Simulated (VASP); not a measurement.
SrTe (rock salt), at 0.96 of the tabulated volume:

```xyz
2
Lattice="0.0000 3.2850 3.2850 3.2850 0.0000 3.2850 3.2850 3.2850 0.0000" Properties=species:S:1:pos:R:3 pbc="T T T"
Sr     0.0000     0.0000     0.0000
Te     3.2850     3.2850     3.2850
```

The lowest empty band near X, direction across the valley's axis, from mBJ (TB09) with spin-orbit coupling in VASP (PAW); its two spin partners are averaged. The gap over the points computed is 1.99 eV, and the next band on that side lies 2.47 eV away at the edge.

Run with 400 eV cut-off, 8×8×8 Γ-centred mesh, Gaussian smearing of 0.050 eV, potentials Sr_sv Te.

| distance from the edge in k (1/Å) | distance in energy (meV) |
|---|---|
| 0.018 | 4.4 |
| 0.025 | 8.5 |
| 0.035 | 16.6 |
| 0.050 | 33.8 |
| 0.070 | 65.9 |

Problem. Fit E(1 + αE) = ħ²k²/2m* (ħ²/2m0 = 3.810 eV Å²) and predict the row at 0.095 1/Å.

Solution. The rows don't resolve α, so a parabola serves: the electron mass is m* = 0.283 m0, and so 121.6 meV. The run gave 120.0 meV, -1.6 meV from the fit.

Left out are points under 3 meV from the edge, since the levels carry 0.1 meV, and points farther than half the way to the next band.

The compound is SrTe in the rock salt structure. The cell was not relaxed at this level.
